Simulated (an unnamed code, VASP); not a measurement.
# SnSe2: VASP beside the unnamed code, part 2 of 3

Wanted: the spread between two codes on one cell, functional and k mesh. The cell is taken from a series of runs on this material, whose earlier steps may have relaxed, scaled, displaced or heated it; both programs get it as it stands.

VASP 6.6.1 and the unnamed code.

So far: Set-up; the unnamed code: zone-centre phonons, PBE, pair 1.

## Step 3: VASP: zone-centre phonons, PBE, pair 1

Level of this step: PBE; plane waves and PAW (Sn_d, Se) (VASP).

The same cell, functional and mesh now go to VASP, with its own data sets.

Lines of VASP's logs that name or quote its potential files are left out.

INCAR

```
SYSTEM = SnSe2
PREC = Accurate
ENCUT = 500
EDIFF = 1E-08
NELM = 120
ISMEAR = 0
SIGMA = 0.01
LREAL = .FALSE.
ALGO = Normal
GGA = PE
NBANDS = 19
LORBIT = 11
LWAVE = .FALSE.
LCHARG = .FALSE.
ISIF = 2
IBRION = 8
LASPH = .TRUE.
GGA_COMPAT = .FALSE.
EFERMI = MIDGAP
NELMDL = -8
KPAR = 2
```

POSCAR

```
SnSe2
1.0
    3.7522781385      0.0000000000      0.0000000000
   -1.8761390692      3.3500702990      0.0000000000
    0.0000000000      0.0000000000     29.9272000000
Sn Se
1 2
Direct
    0.0000000000      0.0000000000      0.3341441899
    0.3321956822      0.6643913645      0.3880575271
    0.6678043178      0.3356086355      0.2802308527
```

KPOINTS

```
Automatic mesh
0
Gamma
9 9 1
0 0 0
```

The projector-augmented-wave data sets are Sn_d and Se (PBE family, release 64).

Command:

```bash
> mpirun -np 2 vasp_std
```

Numbers of over 12 decimals in the logs are rounded to 6 here.

The program printed:

```text
[banner, memory and clock lines left out]
running    2 mpi-ranks, on    1 nodes
 distrk:  each k-point on    1 cores,    2 groups
 distr:  one band on    1 cores,    1 groups

 POSCAR found type information on POSCAR SnSe
 POSCAR found :  2 types and       3 ions
 LDA part: xc-table for (Slater+PW92), standard interpolation
 POSCAR, INCAR and KPOINTS ok, starting setup
 FFT: planning ... GRIDC
 FFT: planning ... GRID_SOFT
 FFT: planning ... GRID
 WAVECAR not read
 entering main loop
       N       E                     dE             d eps       ncg     rms          rms(c)
DAV:   1     0.175346212304E+03    0.17535E+03   -0.10323E+04  1142   0.994E+02
DAV:   2     0.897271163967E+01   -0.16637E+03   -0.16187E+03  1266   0.214E+02
DAV:   3    -0.115511807692E+02   -0.20524E+02   -0.20407E+02  1203   0.867E+01
DAV:   4    -0.121030971433E+02   -0.55192E+00   -0.55133E+00  1314   0.174E+01
DAV:   5    -0.121141452391E+02   -0.11048E-01   -0.11047E-01  1395   0.258E+00
DAV:   6    -0.121143288989E+02   -0.18366E-03   -0.18366E-03  1338   0.271E-01
DAV:   7    -0.121143390267E+02   -0.10128E-04   -0.10128E-04  1455   0.500E-02
DAV:   8    -0.121143391044E+02   -0.77687E-07   -0.77554E-07  1392   0.480E-03    0.482E+00
DAV:   9    -0.118598866154E+02    0.25445E+00   -0.57852E-01  1452   0.779E+00    0.312E+00
DAV:  10    -0.118427925179E+02    0.17094E-01   -0.22880E-01  1110   0.317E+00    0.498E-01
DAV:  11    -0.118388345256E+02    0.39580E-02   -0.25584E-02  1248   0.161E+00    0.288E-01
DAV:  12    -0.118390243975E+02   -0.18987E-03   -0.23931E-03  1147   0.315E-01    0.619E-02
DAV:  13    -0.118390098461E+02    0.14551E-04   -0.15784E-04  1393   0.119E-01    0.325E-02
DAV:  14    -0.118390224261E+02   -0.12580E-04   -0.10360E-04  1175   0.511E-02    0.113E-02
[...]
DAV:  21    -0.118392431629E+02   -0.40459E-05   -0.11206E-07  1049   0.169E-03    0.236E-04
DAV:  22    -0.118392447829E+02   -0.16199E-05   -0.15140E-08  1043   0.422E-04    0.236E-04
DAV:  23    -0.118392464715E+02   -0.16886E-05   -0.27139E-08   901   0.400E-04    0.260E-04
DAV:  24    -0.118392471051E+02   -0.63364E-06   -0.57950E-09  1086   0.275E-04    0.922E-05
DAV:  25    -0.118392473465E+02   -0.24135E-06   -0.88725E-10  1003   0.141E-04    0.105E-04
DAV:  26    -0.118392474062E+02   -0.59722E-07    0.13821E-09  1051   0.744E-05    0.132E-05
DAV:  27    -0.118392474177E+02   -0.11515E-07    0.16967E-09   966   0.415E-05    0.509E-06
DAV:  28    -0.118392474239E+02   -0.61677E-08    0.17114E-09   897   0.273E-05
   1 F= -.11839247E+02 E0= -.11839247E+02  d E =0.000000E+00
 Linear response reoptimize wavefunctions to high precision
DAV:   1    -0.118392474261E+02   -0.21623E-08    0.17324E-09   974   0.162E-05
DAV:   2    -0.118392474260E+02    0.20009E-10    0.17357E-09   741   0.751E-06
DAV:   3    -0.118392474260E+02    0.10914E-10    0.17435E-09   679   0.445E-06
 Linear response DOF=           6
 Linear response progress:
  Degree of freedom:   1/  6
       N       E                     dE             d eps       ncg     rms          rms(c)
RMM:   1    -0.208130944404E+00   -0.20813E+00    0.80072E-01  1146   0.132E+01
RMM:   2    -0.213302679068E+00   -0.51717E-02   -0.14429E-02  1701   0.901E-01    0.719E-02
RMM:   3    -0.213188482547E+00    0.11420E-03   -0.12763E-03  1844   0.241E-01    0.382E-02
RMM:   4    -0.212944598224E+00    0.24388E-03   -0.11908E-04  1904   0.788E-02    0.197E-02
RMM:   5    -0.212812377004E+00    0.13222E-03   -0.22490E-05  1845   0.336E-02    0.494E-03
RMM:   6    -0.212807432329E+00    0.49447E-05   -0.15515E-06  2035   0.126E-02    0.219E-03
RMM:   7    -0.212816419164E+00   -0.89868E-05    0.24641E-07  1962   0.493E-03    0.508E-04
RMM:   8    -0.212815764532E+00    0.65463E-06    0.18123E-07  2016   0.195E-03    0.271E-04
RMM:   9    -0.212817236385E+00   -0.14719E-05    0.12752E-07  1975   0.882E-04    0.330E-05
RMM:  10    -0.212817504764E+00   -0.26838E-06    0.15513E-07  2124   0.387E-04    0.186E-05
RMM:  11    -0.212817571789E+00   -0.67025E-07    0.11292E-07  2093   0.183E-04    0.915E-06
RMM:  12    -0.212817606482E+00   -0.34694E-07    0.79093E-08  2123   0.961E-05    0.275E-06
RMM:  13    -0.212817585268E+00    0.21215E-07    0.47187E-08  2062   0.516E-05    0.189E-06
RMM:  14    -0.212817579829E+00    0.54384E-08    0.20657E-08  2060   0.297E-05    0.105E-06
 first order change of Fermi-energy   0.17880E-03
 force on displaced ion       1 direction 1 :  -5.335   0.000   0.000
 Linear response progress:
  Degree of freedom:   2/  6
       N       E                     dE             d eps       ncg     rms          rms(c)
RMM:   1    -0.208560705133E+00   -0.20856E+00    0.77358E-01  1144   0.132E+01
RMM:   2    -0.213824256850E+00   -0.52636E-02   -0.14099E-02  1708   0.890E-01    0.720E-02
RMM:   3    -0.213708023597E+00    0.11623E-03   -0.12255E-03  1860   0.237E-01    0.383E-02
RMM:   4    -0.213464600592E+00    0.24342E-03   -0.11692E-04  1893   0.778E-02    0.197E-02
RMM:   5    -0.213333148684E+00    0.13145E-03   -0.22185E-05  1857   0.337E-02    0.511E-03
RMM:   6    -0.213327296955E+00    0.58517E-05   -0.29283E-06  2054   0.128E-02    0.244E-03
RMM:   7    -0.213334621450E+00   -0.73245E-05   -0.52643E-07  2006   0.500E-03    0.249E-04
RMM:   8    -0.213335727764E+00   -0.11063E-05   -0.10141E-07  2092   0.198E-03    0.101E-04
[...]
RMM:  13    -0.213337127925E+00    0.22166E-08    0.86036E-09  2003   0.639E-05    0.293E-06
 first order change of Fermi-energy   0.32483E-03
 force on displaced ion       1 direction 2 :  -0.000  -4.785   0.551
 Linear response progress:
  Degree of freedom:   3/  6
       N       E                     dE             d eps       ncg     rms          rms(c)
RMM:   1    -0.237077651364E+00   -0.23708E+00    0.79677E-01  1158   0.135E+01
RMM:   2    -0.241115444579E+00   -0.40378E-02   -0.16668E-02  1722   0.908E-01    0.112E-01
RMM:   3    -0.240036901491E+00    0.10785E-02   -0.18556E-03  1897   0.278E-01    0.702E-02
RMM:   4    -0.239490796901E+00    0.54610E-03   -0.26756E-04  1883   0.104E-01    0.399E-02
RMM:   5    -0.238966135291E+00    0.52466E-03   -0.20693E-04  1869   0.800E-02    0.113E-02
RMM:   6    -0.238928521264E+00    0.37614E-04   -0.36798E-05  2028   0.294E-02    0.629E-03
RMM:   7    -0.238999028106E+00   -0.70507E-04   -0.19142E-05  1911   0.128E-02    0.180E-03
RMM:   8    -0.238985347390E+00    0.13681E-04   -0.29108E-06  1890   0.546E-03    0.113E-03
RMM:   9    -0.238995769310E+00   -0.10422E-04   -0.22072E-06  1949   0.235E-03    0.194E-04
RMM:  10    -0.238997548709E+00   -0.17794E-05   -0.20189E-06  2049   0.960E-04    0.126E-04
RMM:  11    -0.239000450149E+00   -0.29014E-05   -0.18890E-07  1906   0.919E-04    0.182E-04
RMM:  13    -0.238998424832E+00    0.16140E-05    0.36706E-07  1916   0.325E-04    0.465E-05
RMM:  14    -0.238998190521E+00    0.23431E-06    0.48739E-07  2037   0.117E-04    0.207E-05
RMM:  15    -0.238997918748E+00    0.27177E-06    0.90882E-09  1950   0.733E-05    0.134E-05
RMM:  16    -0.238997897178E+00    0.21570E-07    0.36513E-08  2009   0.349E-05    0.103E-05
RMM:  17    -0.238998068169E+00   -0.17099E-06   -0.39732E-08  1907   0.362E-05    0.521E-06
RMM:  18    -0.238998032957E+00    0.35212E-07   -0.11782E-08  1926   0.131E-05    0.360E-06
RMM:  19    -0.238998045489E+00   -0.12532E-07    0.48605E-09  1891   0.140E-05    0.258E-06
RMM:  20    -0.238998035066E+00    0.10422E-07    0.10907E-08  1875   0.506E-06    0.190E-06
RMM:  21    -0.238998024757E+00    0.10309E-07   -0.27713E-09  1728   0.491E-06    0.592E-07
RMM:  22    -0.238998018950E+00    0.58070E-08   -0.41709E-09  1557   0.296E-06    0.742E-07
 first order change of Fermi-energy   0.52618E-03
 force on displaced ion       1 direction 3 :   0.000   0.552 -16.298
 Linear response progress:
  Degree of freedom:   4/  6
       N       E                     dE             d eps       ncg     rms          rms(c)
RMM:   1    -0.784555490807E-01   -0.78456E-01    0.63624E-02  3570   0.141E+00
RMM:   2    -0.780801050291E-01    0.37544E-03   -0.25759E-03  2640   0.284E-01    0.852E-02
RMM:   3    -0.783060916366E-01   -0.22599E-03   -0.18966E-04  2917   0.847E-02    0.453E-02
RMM:   4    -0.786209114569E-01   -0.31482E-03   -0.53617E-05  3009   0.468E-02    0.737E-03
RMM:   5    -0.786511980258E-01   -0.30287E-04   -0.48175E-06  3210   0.143E-02    0.369E-03
RMM:   6    -0.786442334696E-01    0.69646E-05   -0.70590E-07  3184   0.434E-03    0.113E-03
RMM:   7    -0.786488944068E-01   -0.46609E-05   -0.12361E-07  3242   0.159E-03    0.427E-04
RMM:   8    -0.786498989496E-01   -0.10045E-05   -0.11796E-07  3208   0.526E-04    0.739E-05
RMM:   9    -0.786499007177E-01   -0.17681E-08    0.11243E-07  3412   0.195E-04    0.265E-05
RMM:  10    -0.786497622332E-01    0.13848E-06    0.32823E-08  3330   0.637E-05    0.696E-06
RMM:  11    -0.786498073561E-01   -0.45123E-07   -0.19030E-08  3368   0.256E-05    0.232E-06
RMM:  12    -0.786498060923E-01    0.12638E-08   -0.19970E-09  3416   0.990E-06    0.966E-07
 first order change of Fermi-energy  -0.76349E-04
 force on displaced ion       2 direction 1 :  -3.000  -0.003   0.002
 Linear response progress:
  Degree of freedom:   5/  6
       N       E                     dE             d eps       ncg     rms          rms(c)
RMM:   1    -0.791207232714E-01   -0.79121E-01    0.64701E-02  2186   0.141E+00
RMM:   2    -0.787064255776E-01    0.41430E-03   -0.24971E-03  1624   0.273E-01    0.855E-02
RMM:   3    -0.789239537113E-01   -0.21753E-03   -0.18659E-04  1801   0.813E-02    0.456E-02
RMM:   4    -0.792399651181E-01   -0.31601E-03   -0.62183E-05  1845   0.479E-02    0.742E-03
RMM:   5    -0.792620799239E-01   -0.22115E-04   -0.56291E-06  1956   0.151E-02    0.363E-03
RMM:   6    -0.792544322324E-01    0.76477E-05   -0.62490E-07  1950   0.444E-03    0.129E-03
RMM:   7    -0.792595520264E-01   -0.51198E-05   -0.59938E-08  1954   0.156E-03    0.414E-04
RMM:   8    -0.792608263563E-01   -0.12743E-05   -0.61676E-09  1976   0.532E-04    0.883E-05
RMM:   9    -0.792608275467E-01   -0.11904E-08    0.29261E-08  2057   0.192E-04    0.285E-05
 first order change of Fermi-energy  -0.13280E+00
 force on displaced ion       2 direction 2 :  -0.000  -2.781   0.191
 Linear response progress:
  Degree of freedom:   6/  6
       N       E                     dE             d eps       ncg     rms          rms(c)
RMM:   1    -0.116074106279E+00   -0.11607E+00    0.66097E-02  2183   0.150E+00
RMM:   2    -0.114231744716E+00    0.18424E-02   -0.23698E-03  1704   0.249E-01    0.955E-02
RMM:   3    -0.114014940864E+00    0.21680E-03   -0.28683E-04  1849   0.915E-02    0.437E-02
RMM:   4    -0.113959194278E+00    0.55747E-04   -0.59120E-05  1880   0.424E-02    0.235E-02
RMM:   5    -0.113950760861E+00    0.84334E-05   -0.30152E-05  1888   0.288E-02    0.820E-03
RMM:   6    -0.113945117944E+00    0.56429E-05   -0.21777E-06  1963   0.910E-03    0.360E-03
RMM:   7    -0.113943961073E+00    0.11569E-05   -0.64331E-07  1913   0.405E-03    0.622E-04
RMM:   8    -0.113946487285E+00   -0.25262E-05   -0.61997E-08  1833   0.146E-03    0.321E-04
RMM:   9    -0.113949329143E+00   -0.28419E-05   -0.39781E-08  1853   0.960E-04    0.210E-04
RMM:  10    -0.113950122313E+00   -0.79317E-06    0.20196E-07  1907   0.442E-04    0.979E-05
RMM:  11    -0.113952248909E+00   -0.21266E-05   -0.18199E-08  1888   0.584E-04    0.672E-05
RMM:  12    -0.113952845270E+00   -0.59636E-06   -0.60174E-08  1853   0.301E-04    0.364E-05
RMM:  13    -0.113952911333E+00   -0.66063E-07   -0.31114E-07  1981   0.154E-04    0.256E-05
RMM:  14    -0.113952867336E+00    0.43997E-07   -0.27167E-08  2026   0.801E-05    0.989E-06
RMM:  15    -0.113952874993E+00   -0.76573E-08   -0.91265E-08  1898   0.645E-05    0.744E-06
 first order change of Fermi-energy   0.33539E+00
 force on displaced ion       2 direction 3 :   0.000   0.186  -8.868
 Linear response finished
```

OUTCAR, selected parts (step 3):

```text
ion  position               nearest neighbor table
   1  0.000  0.000  0.334-   2 2.72   3 2.72   3 2.72   2 2.72   3 2.75   2 2.75
   2  0.332  0.664  0.388-   1 2.72   1 2.72   1 2.75
   3  0.668  0.336  0.280-   1 2.72   1 2.72   1 2.75

  LATTYP: Found a base centered orthorhombic cell.
 ALAT       =     3.7522781385
 B/A-ratio  =     1.7856193893
 C/A-ratio  =     7.9757413751

 Subroutine GETGRP returns: Found  4 space group operations
 (whereof  2 operations were pure point group operations)

The static configuration has the point symmetry C_1h.
 The point group associated with its full space group is C_2h.

 Found     25 irreducible k-points:

   k-points           NKPTS =     25   k-points in BZ     NKDIM =     25   number of bands    NBANDS=     19

   dimension x,y,z NGX =    28 NGY =   28 NGZ =  224
   dimension x,y,z NGXF=    56 NGYF=   56 NGZF=  448

   ENCUT  =  500.0 eV  36.75 Ry    6.06 a.u.   6.84  7.00 54.56*2*pi/ulx,y,z

   NELECT =      26.0000    total number of electrons

 k-points in reciprocal lattice and weights: Automatic mesh
   0.00000000  0.00000000  0.00000000       0.012
   0.11111111  0.00000000  0.00000000       0.049
   0.22222222  0.00000000  0.00000000       0.049
   0.33333333  0.00000000  0.00000000       0.049
   0.44444444  0.00000000  0.00000000       0.049
   0.00000000  0.11111111  0.00000000       0.025
   0.11111111  0.11111111  0.00000000       0.049
   0.22222222  0.11111111  0.00000000       0.049
   0.33333333  0.11111111  0.00000000       0.049
[...]
0.00000000  0.44444444  0.00000000       0.025
   0.11111111  0.44444444  0.00000000       0.025

 average (electrostatic) potential at core
       1-110.6525       2 -61.3094       3 -61.3094

  Total        1.6007720      0.3790148      0.0369856      0.0000000     -0.0009473     -0.0000000
  in kB        6.8174981      1.6141790      0.1575173      0.0000000     -0.0040345     -0.0000000
  external PRESSURE =       2.8630648 kB  Pullay stress =       0.0000000 kB

  energy-cutoff  :      500.00
  volume of cell :      376.20
      direct lattice vectors                 reciprocal lattice vectors
     3.752278138  0.000000000  0.000000000     0.266504764  0.149250599  0.000000000
    -1.876139069  3.350070299  0.000000000     0.000000000  0.298501199  0.000000000
     0.000000000  0.000000000 29.927200000     0.000000000  0.000000000  0.033414419

 POSITION                                       TOTAL-FORCE (eV/Angst)
 -----------------------------------------------------------------------------------
      0.00000      0.00000     10.00000         0.000000      0.000000      0.000000
     -0.00000      2.22576     11.61348        -0.000000     -0.000353      0.015094
      1.87614      1.12431      8.38652         0.000000      0.000353     -0.015094
 -----------------------------------------------------------------------------------
    total drift:                               -0.000000     -0.000001      0.000025

 Eigenvectors and eigenvalues of the dynamical matrix
 ----------------------------------------------------

   1 f  =    7.672000 THz    48.204595 2PiTHz  255.910358 cm-1    31.728826 meV
             X         Y         Z           dx          dy          dz
      0.000000  0.000000 10.000000     0.000000    0.036056   -0.754779
     -0.000000  2.225758 11.613475    -0.000000   -0.022170    0.462615
      1.876139  1.124313  8.386525    -0.000000   -0.022170    0.462615

   2 f  =    5.449113 THz    34.237785 2PiTHz  181.762835 cm-1    22.535709 meV
             X         Y         Z           dx          dy          dz
      0.000000  0.000000 10.000000     0.000000   -0.000000    0.000000
     -0.000000  2.225758 11.613475    -0.000000   -0.011064    0.707020
      1.876139  1.124313  8.386525     0.000000    0.011064   -0.707020

   3 f  =    4.394396 THz    27.610802 2PiTHz  146.581261 cm-1    18.173752 meV
             X         Y         Z           dx          dy          dz
      0.000000  0.000000 10.000000    -0.754171   -0.000000   -0.000000
     -0.000000  2.225758 11.613475     0.464341    0.000000    0.000000
      1.876139  1.124313  8.386525     0.464341    0.000000    0.000000

   4 f  =    4.136296 THz    25.989116 2PiTHz  137.971994 cm-1    17.106339 meV
             X         Y         Z           dx          dy          dz
      0.000000  0.000000 10.000000     0.000000   -0.755862   -0.036116
     -0.000000  2.225758 11.613475    -0.000000    0.461730    0.022120
      1.876139  1.124313  8.386525    -0.000000    0.461730    0.022120

   5 f  =    3.201105 THz    20.113135 2PiTHz  106.777364 cm-1    13.238700 meV
             X         Y         Z           dx          dy          dz
      0.000000  0.000000 10.000000     0.000000    0.000000   -0.000000
     -0.000000  2.225758 11.613475    -0.707107   -0.000000   -0.000000
      1.876139  1.124313  8.386525     0.707107    0.000000    0.000000

   6 f  =    3.139687 THz    19.727234 2PiTHz  104.728681 cm-1    12.984696 meV
             X         Y         Z           dx          dy          dz
      0.000000  0.000000 10.000000     0.000000   -0.000000    0.000000
     -0.000000  2.225758 11.613475    -0.000000    0.707020    0.011064
      1.876139  1.124313  8.386525     0.000000   -0.707020   -0.011064

   7 f/i=    0.000956 THz     0.006006 2PiTHz    0.031884 cm-1     0.003953 meV
             X         Y         Z           dx          dy          dz
      0.000000  0.000000 10.000000     0.000000    0.014954   -0.654815
     -0.000000  2.225758 11.613475     0.000000    0.012222   -0.534179
      1.876139  1.124313  8.386525     0.000000    0.012222   -0.534179

   8 f/i=    0.007383 THz     0.046392 2PiTHz    0.246285 cm-1     0.030535 meV
             X         Y         Z           dx          dy          dz
      0.000000  0.000000 10.000000     0.000000   -0.653567   -0.014853
     -0.000000  2.225758 11.613475     0.000000   -0.534943   -0.012284
      1.876139  1.124313  8.386525     0.000000   -0.534943   -0.012284

   9 f/i=    0.009306 THz     0.058470 2PiTHz    0.310406 cm-1     0.038485 meV
             X         Y         Z           dx          dy          dz
      0.000000  0.000000 10.000000     0.656678    0.000000    0.000000
     -0.000000  2.225758 11.613475     0.533279    0.000000    0.000000
      1.876139  1.124313  8.386525     0.533279    0.000000    0.000000

 ELASTIC MODULI CONTR FROM IONIC RELAXATION (kBar)
 Direction    XX          YY          ZZ          XY          YZ          ZX
 --------------------------------------------------------------------------------
 XX         -34.0230    -29.4367    -80.1306     -0.0000     14.0454      0.0000
 YY         -29.4367    -30.8542    -80.1896     -0.0000     -3.0944     -0.0000
 ZZ         -80.1306    -80.1896   -210.6242     -0.0000      2.3335      0.0000
 XY          -0.0000     -0.0000     -0.0000     -0.2367     -0.0000      4.4605
 YZ          14.0454     -3.0944      2.3335     -0.0000    -48.9614     -0.0000
 ZX           0.0000     -0.0000      0.0000      4.4605     -0.0000    -84.0675
 --------------------------------------------------------------------------------
```

## Step 4: Comparison

Known differences besides the potentials themselves: fixed occupations in the unnamed code, narrow Gaussian smearing in VASP; the unnamed code cuts the interaction across the vacuum, VASP repeats the sheet without a dipole correction; the data sets hold 46 valence electrons in the unnamed code (on its PAW soft_1 files) and 26 in VASP; the cutoff is 420 eV in the unnamed code and 500 eV in VASP. Total energies have different zeros and are not compared.

Compared:

```tsv
quantity	unnamed code	VASP	difference
optical mode 1 (cm⁻¹)	104.5	104.7	-0.17 %
optical mode 2 (cm⁻¹)	106.8	106.8	+0.05 %
optical mode 3 (cm⁻¹)	137.5	138.0	-0.33 %
optical mode 4 (cm⁻¹)	146.7	146.6	+0.09 %
optical mode 5 (cm⁻¹)	181.5	181.8	-0.12 %
optical mode 6 (cm⁻¹)	255.2	255.9	-0.27 %
```

Modes are paired by rising frequency, not by their patterns, so a pair may set unlike modes beside each other; they are those without the splitting of longitudinal modes. Where the cell holds vacuum, a pressure given here is an average over it and none of the material.

(Part 2 of 3 ends here.)

[Lines on the potential files, build, host, timing and source positions are cut from VASP's logs without a mark.]

[Logs are printed without paths, hosts, clocks, repeated set-up lines and the standing remarks that a program may print on its own settings, such as how far it seeks lower states.]

[Hosts, paths, dates, database ids (printed as entryN), source tags and the programs' standing remarks are cut or masked in the printed files.]

[VASP runs that did not converge can be left out without a line of their own.]
